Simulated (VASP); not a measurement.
Data:

```
GaN
1.0
    0.00000     2.24767     2.24767
    2.24767     0.00000     2.24767
    2.24767     2.24767     0.00000
Ga N
1 1
Direct
  0.00000   0.00000   0.00000
  0.28337   0.28337   0.21663
```

The numbers are results of PBEsol GGA, VASP's PBE PAW potentials (set 64) (plane waves; VASP 6.6.1), not measurements. Run with 600 eV cut-off, 10×10×10 Γ-centred mesh, Gaussian smearing of 0.050 eV, potentials Ga_d N.

Q: Which forces act on the atoms, in eV/Å?

A: 
| atom | Fx | Fy | Fz |
|---|---|---|---|
| Ga1 | 0.000 | 0.000 | 1.784 |
| N2 | 0.000 | 0.000 | -1.784 |

Q: Give the stress tensor in GPa (positive for a compressed cell).

A: 
```
 3.19  -8.92   0.00
-8.92   3.19   0.00
 0.00   0.00   0.15
```
The pressure is its mean diagonal, 2.17 GPa.

The compound is GaN in the zinc blende structure, a metastable form; wurtzite is the usual one. This cell was strained or had an atom moved on purpose.
